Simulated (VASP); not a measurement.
# MgH₂S, molecular dynamics at constant energy: which settings are enough?

MgH₂S, molecule in box, 4 atoms in the cell. PBE, molecular dynamics; PAW potentials Mg, S, H (PBE set). VASP 6.6.1.

Wanted: spread of the conserved energy within 1 meV/atom.

Ensemble: NVE; Temperature set (K): 1000; Hydrogen mass (amu): natural.

POSCAR:
```
MgH2S
1.0
   10.0000000000      0.0000000000      0.0000000000
    0.0000000000     13.0000000000      0.0000000000
    0.0000000000      0.0000000000     12.0000000000
Mg S H
1 1 2
Direct
    0.5088700000      0.4527500000      0.5179625000
    0.4558600000      0.5894653800      0.4052041700
    0.5467400000      0.3511423100      0.6004625000
    0.5439600000      0.6520884600      0.4559208300
```

## Time step (fs)

| Time step (fs) | Spread of the conserved energy (meV/atom) | Time (s) |
|---|---|---|
| 3 | 8.4 | 34 |
| 2 | 1.8 | 40 |
| 1.5 | 0.9 | 42 |
| 1 | 0.3 | 54 |
| 0.75 | 0.2 | 59 |
| 0.5 | 0.1 | 96 |
| 0.25 (reference) | 0.0 | 177 |

Chosen: 1.5, the loosest value from which every tighter one stays within the tolerance.

## All choices together

| Input | Spread of the conserved energy (meV/atom) | Time (s) |
|---|---|---|
| chosen settings | 0.9 | 42 |
| reference settings throughout | 0.0 | 177 |

The tolerance is met.

## The input

INCAR:
```
GGA = PE
PREC = Normal
ENCUT = 260
EDIFF = 1E-6
NELMIN = 4
NELM = 60
ALGO = Normal
LREAL = Auto
LASPH = True
ISMEAR = 0
SIGMA = 0.05
ISYM = 0
LWAVE = False
LCHARG = False
IBRION = 0
NSW = 27
POTIM = 1.5
TEBEG = 1000
MDALGO = 1
ANDERSEN_PROB = 0.0
ISIF = 0
RANDOM_SEED = 510039 0 0
NCORE = 4
```

KPOINTS:
```
k-points
0
Gamma
  1 1 1
```

Commands:
```
cat potpaw_PBE.64/Mg/POTCAR potpaw_PBE.64/S/POTCAR potpaw_PBE.64/H/POTCAR > POTCAR
mpirun -np 4 vasp_gam > vasp.out
```

Limits: 40 fs of 4 atoms are too short for converged averages.

The chosen input took VASP 6.6.1 42 s on 4 cores (Intel Xeon Platinum 8488C (Sapphire Rapids)), a shared host.

## An input that fails: time step far too long

It runs to its end, but gives no usable result.

Changed tags against the starting input:
```
- NSW = 80
- POTIM = 0.5
+ NSW = 20
+ POTIM = 5
```
